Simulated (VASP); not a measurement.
Here is the system:

```
CELL_PARAMETERS angstrom
      0.00000     2.57195     2.57195
      2.57195     0.00000     2.57195
      2.57195     2.57195     0.00000
ATOMIC_POSITIONS crystal
  Eu 0.00000 0.00000 0.00000
  O  0.50000 0.50000 0.50000
```

All values below come from r2SCAN+rVV10, VASP's PBE PAW potentials (set 64) (plane waves; VASP 6.6.1). Numerical set-up: 520 eV cut-off, 8×8×8 Γ-centred mesh, Gaussian smearing of 0.050 eV, potentials Eu_2 O.

The 4f electrons are frozen in the core of the lanthanide potential, so 4f levels, which can set the real gap, and their magnetism are missing. Energy and stress use the plane-wave basis of the starting cell.

### Question
The ions, cell shape and volume are relaxed. Which structure does the run end with?

### Answer

```
CELL_PARAMETERS angstrom
      0.00000     2.45901     2.45901
      2.45901     0.00000     2.45901
      2.45901     2.45901     0.00000
ATOMIC_POSITIONS crystal
  Eu 0.00000 0.00000 0.00000
  O  0.50000 0.50000 0.50000
```
Space group Fm-3m (225), at a tolerance of 0.03 Å.

### Question
How do energy and volume change from the first to the last step?

### Answer
The energy (σ→0) changes by -97.0 meV/atom and the volume by -12.6 %, in 7 ionic steps.

```json
[
 {"step": "1", "E(σ→0) (eV)": "-39.6609", "max force (eV/Å)": "0.000", "pressure (GPa)": "-12.74", "volume (Å³)": "34.03"},
 {"step": "2", "E(σ→0) (eV)": "-39.7957", "max force (eV/Å)": "0.000", "pressure (GPa)": "10.13", "volume (Å³)": "27.79"},
 {"step": "3", "E(σ→0) (eV)": "-39.8549", "max force (eV/Å)": "0.000", "pressure (GPa)": "-0.18", "volume (Å³)": "29.76"},
 {"step": "4", "E(σ→0) (eV)": "-39.8548", "max force (eV/Å)": "0.000", "pressure (GPa)": "0.58", "volume (Å³)": "29.67"},
 {"step": "5", "E(σ→0) (eV)": "-39.8546", "max force (eV/Å)": "0.000", "pressure (GPa)": "-0.75", "volume (Å³)": "29.89"},
 {"step": "6", "E(σ→0) (eV)": "-39.8549", "max force (eV/Å)": "0.000", "pressure (GPa)": "-0.19", "volume (Å³)": "29.76"},
 {"step": "7", "E(σ→0) (eV)": "-39.8548", "max force (eV/Å)": "0.000", "pressure (GPa)": "-0.10", "volume (Å³)": "29.74"}
]
```

The structure comes from a measured EuO entry (Fm-3m) of the Crystallography Open Database, whose conditions weren't checked. This run relaxes it. Symmetry was kept, so distortions that lower it aren't found.
